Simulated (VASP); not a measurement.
Computed with PBE GGA, VASP's PBE PAW potentials (set 64) (plane waves; VASP 6.6.1).

A VASP calculation is set up with these files.

File POSCAR:
```
Mg2Sn
1
   -0.0000000000     3.3783911426     3.3783911426
    3.3783911426    -0.0000000000     3.3783911426
    3.3783911426     3.3783911426     0.0000000000
Mg Sn
2 1
Direct
  0.2500000000   0.2500000000   0.2500000000
  0.7500000000   0.7500000000   0.7500000000
  1.0000000000   0.0000000000   0.0000000000
```

### INCAR
```
! general
SYSTEM  = Mg2Sn
PREC    = Accurate
ENCUT   = 480   ! plane-wave cut-off (eV)
LREAL   = F   ! projection in real space or not
LASPH   = T

! electronic loop
EDIFF   = 1E-7
NELM    = 100   ! most electronic steps
ALGO    = Normal   ! blocked Davidson
LMAXMIX = 4   ! l cut-off of mixed one-centre charges

! smearing
ISMEAR  = 1
SIGMA   = 0.1   ! width (eV)

! functional
GGA     = PE

! ions
IBRION  = 2
NSW     = 40
ISIF    = 3   ! ions, shape and volume
EDIFFG  = -0.01   ! ionic stop
PSTRESS = 10

! output
LWAVE   = F
LCHARG  = F
```

### KPOINTS
```
Automatic mesh
0
Gamma
8 8 8
0 0 0
```

POTCAR, in this order: Mg Sn_d (PBE.64 set). Program: vasp_std.

What VASP printed:

### OUTCAR
```
 ion  position               nearest neighbor table
   1  0.250  0.250  0.250-   3 2.93   3 2.93   3 2.93   3 2.93   2 3.38   2 3.38   2 3.38   2 3.38
                             2 3.38   2 3.38
   2  0.750  0.750  0.750-   3 2.93   3 2.93   3 2.93   3 2.93   1 3.38   1 3.38   1 3.38   1 3.38
                             1 3.38   1 3.38
   3  0.000  0.000  0.000-   2 2.93   2 2.93   2 2.93   1 2.93   2 2.93   1 2.93   1 2.93   1 2.93
  LATTYP: Found a face centered cubic cell.
 ALAT       =     6.7567822852
 Subroutine PRICEL returns:
 Original cell was already a primitive cell.
 Subroutine GETGRP returns: Found 48 space group operations
The static configuration has the point symmetry O_h .
The dynamic configuration has the point symmetry O_h .
 Subroutine INISYM returns: Found 48 space group operations
 Subroutine IBZKPT returns following result:
 Found     29 irreducible k-points:

 Following reciprocal coordinates:
            Coordinates               Weight
  0.000000  0.000000  0.000000      1.000000
  0.125000  0.000000  0.000000      8.000000
  0.250000  0.000000  0.000000      8.000000
  0.375000  0.000000  0.000000      8.000000
  0.500000  0.000000  0.000000      4.000000
  0.125000  0.125000  0.000000      6.000000
...
```

### OSZICAR
```
       N       E                     dE             d eps       ncg     rms          rms(c)
DAV:   1     0.855240303107E+02    0.85524E+02   -0.81874E+03   754   0.137E+03
DAV:   2    -0.143157194498E+01   -0.86956E+02   -0.85313E+02   774   0.297E+02
DAV:   3    -0.756068705514E+01   -0.61291E+01   -0.60811E+01   979   0.809E+01
DAV:   4    -0.771131441841E+01   -0.15063E+00   -0.15059E+00   904   0.137E+01
DAV:   5    -0.771736785990E+01   -0.60534E-02   -0.60534E-02  1058   0.251E+00    0.324E+00
DAV:   6    -0.748415068708E+01    0.23322E+00   -0.26262E-01   919   0.226E+00    0.183E+00
DAV:   7    -0.742158386734E+01    0.62567E-01   -0.21687E-01   924   0.315E+00    0.471E-01
DAV:   8    -0.742297678469E+01   -0.13929E-02   -0.14868E-02   879   0.166E+00    0.164E-01
DAV:   9    -0.742318817249E+01   -0.21139E-03   -0.12050E-03   919   0.484E-01    0.326E-02
DAV:  10    -0.742319150805E+01   -0.33356E-05   -0.97720E-05   884   0.712E-02    0.135E-02
DAV:  11    -0.742320514620E+01   -0.13638E-04   -0.42047E-05   829   0.586E-02    0.835E-03
DAV:  12    -0.742320519589E+01   -0.49688E-07   -0.80201E-07   924   0.109E-02
   1 F= -.69418682E+01 E0= -.69420973E+01  d E =-.694187E+01
```

### OUTCAR
```
------------------------ aborting loop because EDIFF is reached ----------------------------------------
  FORCE on cell =-STRESS in cart. coord.  units (eV):
  Direction    XX          YY          ZZ          XY          YZ          ZX
  --------------------------------------------------------------------------------------
  Total        0.4966414      0.4966414      0.4966414      0.0000000      0.0000000      0.0000000
  in kB       10.3179572     10.3179572     10.3179572      0.0000000      0.0000000      0.0000000
  external PRESSURE =       0.3179572 kB  Pullay stress =      10.0000000 kB
  volume of cell :       77.12
      direct lattice vectors                 reciprocal lattice vectors
     0.000000000  3.378391143  3.378391143    -0.147999441  0.147999441  0.147999441
     3.378391143  0.000000000  3.378391143     0.147999441 -0.147999441  0.147999441
     3.378391143  3.378391143  0.000000000     0.147999441  0.147999441 -0.147999441
  FREE ENERGIE OF THE ION-ELECTRON SYSTEM (eV)
  ---------------------------------------------------
  free  energy   TOTEN  =        -7.4232051959 eV

  energy  without entropy=       -7.4238922739  energy(sigma->0) =       -7.42343422
  enthalpy is  TOTEN    =        -6.9418682449 eV   P V=        0.4813369510

 reached required accuracy - stopping structural energy minimisation
```
(Selected blocks of OUTCAR.)

OUTCAR:
```
 val. band max:        4.1399157000   @ k =  -0.1250   0.1250   0.0000

 cond. band min:       4.2975920090   @ k =   0.0000   0.0000   0.0000


 Fermi energy:         4.2164521018

 k-point     1 :       0.0000    0.0000    0.0000
  band No.  band energies     occupation
      1     -16.6726      2.00000
      2     -16.6726      2.00000
      3     -16.6726      2.00000
      4     -16.6338      2.00000
      5     -16.6338      2.00000
      6      -4.8212      2.00000
      7       4.2976      0.01419
      8       4.2976      0.01418
      9       4.2976      0.01418
     10       5.7251     -0.00000
     11       6.4418      0.00000
     12       6.4418      0.00000
     13       6.4418      0.00000

 k-point     2 :       0.1250    0.0000    0.0000
  band No.  band energies     occupation
      1     -16.6725      2.00000
      2     -16.6721      2.00000
      3     -16.6721      2.00000
      4     -16.6337      2.00000
      5     -16.6337      2.00000
      6      -4.6944      2.00000
      7       3.0136      2.00000
      8       4.1065      2.06527
      9       4.1065      2.06527
     10       5.8202     -0.00000
     11       6.7336      0.00000
     12       6.7336      0.00000
     13       7.2089      0.00000

 k-point     3 :       0.2500    0.0000    0.0000
  band No.  band energies     occupation
      1     -16.6723      2.00000
      2     -16.6709      2.00000
      3     -16.6709      2.00000
      4     -16.6335      2.00000
      5     -16.6335      2.00000
      6      -4.3345      2.00000
      7       1.3573      2.00000
      8       3.7795      2.00000
      9       3.7795      2.00000
     10       5.3646     -0.00000
     11       6.9298      0.00000
     12       6.9298      0.00000
     13       8.7914      0.00000

 k-point     4 :       0.3750    0.0000    0.0000
  band No.  band energies     occupation
      1     -16.6720      2.00000
      2     -16.6698      2.00000
      3     -16.6698      2.00000
...
```

Unless said otherwise, spin-orbit coupling is left out, though it shifts the bands of the heavy elements here.

The compound is Mg2Sn in the antifluorite structure. It was relaxed first under an external pressure of 1 GPa.
